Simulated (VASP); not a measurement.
Mg₂Ge (antifluorite) relaxed at rising pressure, in one space group throughout; other phases were not tried. The pressures are those reached. All values below come from PBEsol GGA, VASP's PBE PAW potentials (set 64) (plane waves; VASP).

```json
[
 {"P (GPa)": "0.02", "V (Å³/atom)": "21.395", "k-mesh": "6×6×6"},
 {"P (GPa)": "5.05", "V (Å³/atom)": "19.779", "k-mesh": "9×9×9"},
 {"P (GPa)": "10.07", "V (Å³/atom)": "18.606", "k-mesh": "9×9×9"},
 {"P (GPa)": "19.83", "V (Å³/atom)": "16.997", "k-mesh": "9×9×9"},
 {"P (GPa)": "29.98", "V (Å³/atom)": "15.825", "k-mesh": "9×9×9"}
]
```

A change of mesh leaves a small step in the series.

Q: Fit an equation of state and predict the volume at 44.94 GPa.

A: Least squares on the third-order Birch-Murnaghan form, P = (3B0/2)(y⁷ − y⁵)[1 + (3/4)(B′ − 4)(y² − 1)] with y = (V0/V)^(1/3), gives V0 = 21.407 Å³/atom, B0 = 54 GPa and B′ = 4.0, and so 14.576 Å³/atom. The run gave 14.578 Å³/atom, +0.0 % from the fit.

Pressures at which the relaxation failed are left out.

The compound is Mg2Ge in the antifluorite structure.
